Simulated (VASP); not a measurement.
# Al (an interface model) in VASP: single point with PBE

Aim: the single point of Al (an interface model) with PBE.

Program: VASP 6.6.1. These are calculated values, not measurements. Logs are shortened: lines on timing, memory, paths and dates and some standing lists are left out, and cuts for length are marked.

## 1. The cell of the first run

The cell holds layers of an interface, 10 atoms: a = 2.857 Å, b = 6.999 Å, c = 8.835 Å, α = 90.00°, β = 90.00°, γ = 90.00°.

## 2. Single point, PBE

File INCAR:

```
SYSTEM = Al
ALGO     = Normal         ! electronic algorithm
EDIFF    = 1E-6           ! SCF threshold, eV
ENCUT    = 400            ! plane-wave cutoff, eV
GGA      = PE             ! functional
GGA_COMPAT= .False.      
ISIF     = 2              ! what is computed and relaxed
ISMEAR   = 1              ! smearing method
LASPH    = .True.         ! aspherical terms in the spheres
LCHARG   = .True.         ! write CHGCAR
LELF     = .True.         ! ELF
LREAL    = .False.        ! projectors in reciprocal space
LVHAR    = .True.       
LWAVE    = .False.        ! write WAVECAR
NBANDS   = 26             ! bands
NELM     = 120            ! most SCF steps
PREC     = Accurate       ! precision mode
SIGMA    = 0.1            ! smearing width, eV
```

File KPOINTS:

```
k-points
0
Gamma
  12 6 6
  0 0 0
```

File POSCAR:

```
Al
1.0
    2.8572812629      0.0000000000      0.0000000000
    0.0000000000      6.9988810014      0.0000000000
    0.0000000000      0.0000000000      8.8349377581
Al
10
Direct
    0.0000000000     -0.0663444691      0.0397165612
    0.5000000000      0.5920487295      0.0401764303
    0.0000000000      0.3242982974      0.2158548045
    0.5000000000      0.0000000000      0.2897299396
    0.0000000000      0.6757017026      0.3636050748
    0.5000000000      0.4079512705      0.5392834489
    0.0000000000      0.0663444691      0.5397433181
    0.0000000000      0.6753803970      0.7153352815
    0.5000000000      0.0000000000      0.7897299396
    0.0000000000      0.3246196030      0.8641245977
```

Potentials or basis: VASP PAW PBE potentials, release 64 (Al).

On the command line:

```console
cat potpaw_PBE.64/Al/POTCAR > POTCAR
mpirun -np 1 vasp_std > vasp.out
```

OUTCAR:

```text
SYSTEM = Al
   EDIFF = 1E-6
   ENCUT = 400
   GGA = PE
   ISIF = 2
   ISMEAR = 1
   LASPH = .True.
   LREAL = .False.
   NELM = 120
   PREC = Accurate

 ion  position               nearest neighbor table
   1  0.000  0.934  0.040-   9 2.67   9 2.67   4 2.67   4 2.67   2 2.79   2 2.79  10 3.15   3 3.15

   2  0.500  0.592  0.040-   1 2.79   1 2.79   3 2.82   3 2.82  10 2.82  10 2.82   5 3.25   5 3.25
                             8 3.26   8 3.26
   3  0.000  0.324  0.216-   4 2.76   4 2.76   5 2.78   2 2.82   2 2.82  10 3.11   1 3.15   6 3.25
                             6 3.25
   4  0.500  0.000  0.290-   1 2.67   1 2.67   7 2.67   7 2.67   3 2.76   3 2.76   5 2.76   5 2.76

   5  0.000  0.676  0.364-   4 2.76   4 2.76   3 2.78   6 2.82   6 2.82   8 3.11   7 3.15   2 3.25
                             2 3.25
   6  0.500  0.408  0.539-   7 2.79   7 2.79   5 2.82   5 2.82   8 2.82   8 2.82   3 3.25   3 3.25
                            10 3.26  10 3.26
   7  0.000  0.066  0.540-   9 2.67   9 2.67   4 2.67   4 2.67   6 2.79   6 2.79   8 3.15   5 3.15

   8  0.000  0.675  0.715-   9 2.76   9 2.76  10 2.78   6 2.82   6 2.82   5 3.11   7 3.15   2 3.26
                             2 3.26
   9  0.500  0.000  0.790-   7 2.67   7 2.67   1 2.67   1 2.67   8 2.76  10 2.76   8 2.76  10 2.76

  10  0.000  0.325  0.864-   9 2.76   9 2.76   8 2.78   2 2.82   2 2.82   3 3.11   1 3.15   6 3.26
                             6 3.26

  LATTYP: Found a simple orthorhombic cell.
 ALAT       =     2.8572812629
 B/A-ratio  =     2.4494896923
 C/A-ratio  =     3.0920784288

  Lattice vectors:

 A1 = (   2.8572812629,   0.0000000000,   0.0000000000)
 A2 = (   0.0000000000,   6.9988810014,   0.0000000000)
 A3 = (   0.0000000000,   0.0000000000,   8.8349377581)

Analysis of symmetry for initial positions (statically):
=====================================================================
 Subroutine PRICEL returns:
 Original cell was already a primitive cell.

 Routine SETGRP: Setting up the symmetry group for a
 simple orthorhombic supercell.

 Subroutine GETGRP returns: Found  4 space group operations
 (whereof  2 operations were pure point group operations)
 out of a pool of  8 trial point group operations.

The static configuration has the point symmetry C_1h.
 The point group associated with its full space group is C_2h.

Analysis of symmetry for dynamics (positions and initial velocities):
=====================================================================
 Subroutine PRICEL returns:
 Original cell was already a primitive cell.

 Routine SETGRP: Setting up the symmetry group for a
 simple orthorhombic supercell.

 Subroutine GETGRP returns: Found  4 space group operations
 (whereof  2 operations were pure point group operations)
 out of a pool of  8 trial point group operations.

The dynamic configuration has the point symmetry C_1h.
 The point group associated with its full space group is C_2h.

 Subroutine INISYM returns: Found  4 space group operations
 (whereof  2 operations are pure point group operations),
 and found     1 'primitive' translations

----------------------------------------------------------------------------------------

                                     Primitive cell

  volume of cell :     176.6791

  direct lattice vectors                    reciprocal lattice vectors
     2.857281263  0.000000000  0.000000000     0.349983046  0.000000000  0.000000000
     0.000000000  6.998881001  0.000000000     0.000000000  0.142879983  0.000000000
     0.000000000  0.000000000  8.834937758     0.000000000  0.000000000  0.113186989

  length of vectors
     2.857281263  6.998881001  8.834937758     0.349983046  0.142879983  0.113186989

  position of ions in fractional coordinates (direct lattice)
     0.000000000  0.933655531  0.039716561
     0.500000000  0.592048730  0.040176430
     0.000000000  0.324298297  0.215854804
     0.500000000  0.000000000  0.289729940
     0.000000000  0.675701703  0.363605075
     0.500000000  0.407951270  0.539283449
     0.000000000  0.066344469  0.539743318
     0.000000000  0.675380397  0.715335282
     0.500000000  0.000000000  0.789729940
     0.000000000  0.324619603  0.864124598

  ion indices of the primitive-cell ions
   primitive index   ion index
                 1           1
                 2           2
                 3           3
                 4           4
                 5           5
                 6           6
                 7           7
                 8           8
                 9           9
                10          10

----------------------------------------------------------------------------------------

 KPOINTS: k-points

Automatic generation of k-mesh.
 Grid dimensions read from file:
 generate k-points for:   12    6    6

 Generating k-lattice:

  Cartesian coordinates                     Fractional coordinates (reciprocal lattice)
     0.029165254  0.000000000  0.000000000     0.083333333  0.000000000  0.000000000
     0.000000000  0.023813331  0.000000000     0.000000000  0.166666667  0.000000000
     0.000000000  0.000000000  0.018864498     0.000000000  0.000000000  0.166666667

  Length of vectors
     0.029165254  0.023813331  0.018864498

  Shift w.r.t. Gamma in fractional coordinates (k-lattice)
     0.000000000  0.000000000  0.000000000

 Subroutine IBZKPT returns following result:
 ===========================================

 Found    140 irreducible k-points:

 Following reciprocal coordinates:
            Coordinates               Weight
  0.000000  0.000000  0.000000      1.000000
  0.083333  0.000000  0.000000      2.000000
  0.166667  0.000000  0.000000      2.000000
  0.250000  0.000000  0.000000      2.000000
  0.333333  0.000000  0.000000      2.000000
  0.416667  0.000000  0.000000      2.000000
[... 16 lines left out ...]
  0.083333  0.500000  0.000000      2.000000
  0.166667  0.500000  0.000000      2.000000
 [... further k-points ...]
   k-points           NKPTS =    140   k-points in BZ     NKDIM =    140   number of bands    NBANDS=     26
   number of dos      NEDOS =    301   number of ions     NIONS =     10
   total plane-waves  NPLWV =  57600
   dimension x,y,z NGX =    20 NGY =   48 NGZ =   60
   dimension x,y,z NGXF=    40 NGYF=   96 NGZF=  120
   ions per type =              10
   NGX,Y,Z   is equivalent  to a cutoff of  11.64, 11.40, 11.29 a.u.
   NGXF,Y,Z  is equivalent  to a cutoff of  23.27, 22.80, 22.58 a.u.
 SYSTEM =  Al
   PREC   = accura    normal or accurate (medium, high low for compatibility)
   ISTART =      0    job   : 0-new  1-cont  2-samecut
   ICHARG =      2    charge: 1-file 2-atom 10-const
   ISPIN  =      1    spin polarized calculation?
   LNONCOLLINEAR =      F non collinear calculations
   LSORBIT =      F    spin-orbit coupling
   LASPH  =      T    aspherical Exc in radial PAW
   ENCUT  =  400.0 eV  29.40 Ry    5.42 a.u.   4.66 11.41 14.41*2*pi/ulx,y,z
   NELM   =    120;   NELMIN=  2; NELMDL= -5     # of ELM steps
   EDIFF  = 0.1E-05   stopping-criterion for ELM
   LREAL  =      F    real-space projection
   EDIFFG = 0.1E-04   stopping-criterion for IOM
   NSW    =      0    number of steps for IOM
   IBRION =     -1    ionic relax: 0-MD 1-quasi-New 2-CG
   NFREE  =      0    steps in history (QN), initial steepest desc. (CG)
   ISIF   =      2    stress and relaxation
   ISYM   =      2    0-nonsym 1-usesym 2-fastsym
   POTIM  = 0.5000    time-step for ionic-motion
   TEBEG  =    0.0;   TEEND  =   0.0 temperature during run
   PSTRESS=    0.0 pullay stress
   NELECT =      30.0000    total number of electrons
   NUPDOWN=      -1.0000    fix difference up-down
   EMIN   =  10.00;   EMAX   =-10.00  energy-range for DOS
   EFERMI =   0.00;   METHOD = LEGACY
   ISMEAR =     1;   SIGMA  =   0.10  broadening in eV -4-tet -1-fermi 0-gaus
   EFERMI_NEDOS =   21; number of points for ismear=-14 and -15
   IALGO  =     38    algorithm
   IMIX   =      4    mixing-type and parameters
     AMIX     =   0.40;   BMIX     =  1.00
     AMIX_MAG =   1.60;   BMIX_MAG =  1.00
  volume/ion in A,a.u.               =      17.67       119.23
  Fermi-wavevector in a.u.,A,eV,Ry     =   0.906540  1.713112 11.181464  0.821814
  Thomas-Fermi vector in A             =   2.030240
   LORBIT       =      0    0 simple, 1 ext, 2 COOP (PROOUT), +10 PAW based schemes
   GGA     = PE    functional components
   LHFCALC =     F    Hartree Fock is set to
   AEXX    =    0.0000 exact exchange contribution
   IVDW    =     0    specifies the selected vdW correction
   LEPSILON=     F    determine dielectric tensor
   LRPA    =     F    only Hartree local field effects (RPA)
 non-spin polarized calculation
 Methfessel and Paxton  Order N= 1 SIGMA  =   0.10
  energy-cutoff  :      400.00
  volume of cell :      176.68
 maximum number of plane-waves:      3242
   NGX =  9   NGY = 23   NGZ = 29

 number of electron      30.0000000 magnetization

 Free energy of the ion-electron system (eV)
  ---------------------------------------------------
  ext. energy  EPLUGINS =         0.00000000
  ---------------------------------------------------
  free energy    TOTEN  =       -36.26765836 eV

  energy without entropy =      -36.26823201  energy(sigma->0) =      -36.26784958

 E-fermi :   7.1633     XC(G=0):  -9.9115

 val. band max:        7.1603240448   @ k =   0.2500   0.5000   0.5000
 cond. band min:       7.1649307234   @ k =   0.2500   0.5000   0.5000
 fundamental gap:      0.0046066786
 Fermi energy:         7.1633135635

 k-point     1 :       0.0000    0.0000    0.0000
  band No.  band energies     occupation
      1      -3.4843      2.00000
      2      -1.7646      2.00000
      3      -1.5128      2.00000
      4      -0.8239      2.00000
      5      -0.0835      2.00000
      6       1.0804      2.00000
[... 18 lines left out ...]
     25      14.0309      0.00000
     26      14.6268      0.00000

 k-point     2 :       0.0833    0.0000    0.0000
  band No.  band energies     occupation
      1      -3.3586      2.00000
      2      -1.6405      2.00000
      3      -1.3887      2.00000
      4      -0.7005      2.00000
      5       0.0393      2.00000
      6       1.2020      2.00000
[... 18 lines left out ...]
     25      13.0664      0.00000
     26      13.2585      0.00000

 k-point     3 :       0.1667    0.0000    0.0000
  band No.  band energies     occupation
      1      -2.9823      2.00000
      2      -1.2690      2.00000
      3      -1.0171      2.00000
      4      -0.3311      2.00000
      5       0.4069      2.00000
      6       1.5656      2.00000
[... 572 lines left out ...]
 k-point    23 :       0.0833    0.5000    0.0000
  band No.  band energies     occupation
      1      -2.8066      2.00000
      2      -2.3974      2.00000
      3      -1.2195      2.00000
      4      -0.6345      2.00000
      5      -0.6264      2.00000
      6      -0.4311      2.00000
[... 18 lines left out ...]
     25      13.3167      0.00000
     26      13.4673      0.00000

 k-point    24 :       0.1667    0.5000    0.0000
  band No.  band energies     occupation
      1      -2.4320      2.00000
      2      -2.0229      2.00000
      3      -0.8501      2.00000
      4      -0.2659      2.00000
      5      -0.2557      2.00000
      6      -0.0608      2.00000
[... 18 lines left out ...]
     25      11.7187      0.00000
     26      11.7614      0.00000

 [... further k-points ...]

------------------------ aborting loop because EDIFF is reached ----------------------------------------

  FORCE on cell =-STRESS in cart. coord.  units (eV):
  Direction    XX          YY          ZZ          XY          YZ          ZX
  --------------------------------------------------------------------------------------
  -------------------------------------------------------------------------------------
  Total        0.9230553      0.3720107     -0.0457099      0.0000000     -0.0234755      0.0000000
  in kB        8.3705346      3.3735020     -0.4145103      0.0000000     -0.2128831      0.0000000
  external PRESSURE =       3.7765088 kB  Pullay stress =       0.0000000 kB

 VOLUME and BASIS-vectors are now :
 -----------------------------------------------------------------------------
  energy-cutoff  :      400.00
  volume of cell :      176.68
      direct lattice vectors                 reciprocal lattice vectors
     2.857281263  0.000000000  0.000000000     0.349983046  0.000000000  0.000000000
     0.000000000  6.998881001  0.000000000     0.000000000  0.142879983  0.000000000
     0.000000000  0.000000000  8.834937758     0.000000000  0.000000000  0.113186989

 POSITION                                       TOTAL-FORCE (eV/Angst)
 -----------------------------------------------------------------------------------
      0.00000      6.53454      0.35089         0.000000     -0.004851     -0.000340
      1.42864      4.14368      0.35496         0.000000     -0.001580     -0.002036
      0.00000      2.26973      1.90706         0.000000      0.000234     -0.003292
      1.42864      0.00000      2.55975         0.000000      0.000000     -0.000000
      0.00000      4.72916      3.21243         0.000000     -0.000234      0.003292
      1.42864      2.85520      4.76454         0.000000      0.001580      0.002036
      0.00000      0.46434      4.76860         0.000000      0.004851      0.000340
      0.00000      4.72691      6.31994         0.000000      0.006602      0.000300
      1.42864      0.00000      6.97721         0.000000      0.000000     -0.000000
      0.00000      2.27197      7.63449         0.000000     -0.006602     -0.000300
 -----------------------------------------------------------------------------------
    total drift:                               -0.000000      0.000000      0.000101

  FREE ENERGIE OF THE ION-ELECTRON SYSTEM (eV)
  ---------------------------------------------------
  free  energy   TOTEN  =       -36.2676583647 eV

  energy  without entropy=      -36.2682320077  energy(sigma->0) =      -36.26784958
```

Wall time 4.8 min (1 thread of Oxide Virtual Turin-like, shared host); peak memory 0.38 GiB.

Results:

- Free energy: -36.2677 eV
- Pressure: 0.4 GPa
- Largest force: 0.007 eV/Å
- Band gap on the k mesh: zero (bands 15 and 16 overlap by 3.56 eV)

Forces on the atoms (eV/Å):
```
Al   0.000 -0.005  0.000
Al   0.000 -0.002 -0.002
Al   0.000  0.000 -0.003
Al   0.000  0.000  0.000
Al   0.000  0.000  0.003
Al   0.000  0.002  0.002
Al   0.000  0.005  0.000
Al   0.000  0.007  0.000
Al   0.000  0.000  0.000
Al   0.000 -0.007  0.000
```
